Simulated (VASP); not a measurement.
Here is the system:

```yaml
crystal:
  lattice:
    - [1.49423, -2.58809, 0.00000]
    - [1.49423, 2.58809, 0.00000]
    - [0.00000, 0.00000, 3.27064]
  atoms:
    - { symbol: Al, position: [0.00000, 0.00000, 0.00000] }
    - { symbol: B, position: [0.33333, 0.66667, 0.50000] }
    - { symbol: B, position: [0.66667, 0.33333, 0.50000] }
```

These are r2SCAN meta-GGA, VASP's PBE PAW potentials (set 64) (plane waves; VASP) values and carry that method's errors. Settings: 520 eV cut-off, 13×13×11 Γ-centred mesh, tetrahedra with Blöchl corrections, potentials Al B.

Question: Give the energies of bands 2 to 7 at the high-symmetry points, in eV from the Fermi level.

Answer: 
| band | Γ | M | K | A | L | H |
|---|---|---|---|---|---|---|
| 2 | -5.78 | -11.94 | -10.87 | -12.21 | -10.40 | -9.19 |
| 3 | -1.81 | -5.10 | -9.97 | -1.10 | -7.59 | -8.75 |
| 4 | -1.81 | -1.76 | 0.08 | -1.10 | -5.45 | -5.77 |
| 5 | -0.88 | 0.95 | 0.08 | 4.56 | -4.39 | -5.77 |
| 6 | 3.48 | 1.32 | 4.29 | 4.56 | 3.89 | -1.49 |
| 7 | 3.48 | 3.31 | 4.29 | 6.92 | 5.04 | 9.71 |

It has no gap at this level: it comes out as a metal or semimetal.

The compound is AlB2 in the AlB2 type structure. It was relaxed first. The electron count is odd and the run is not spin-polarised, which forces a metal.
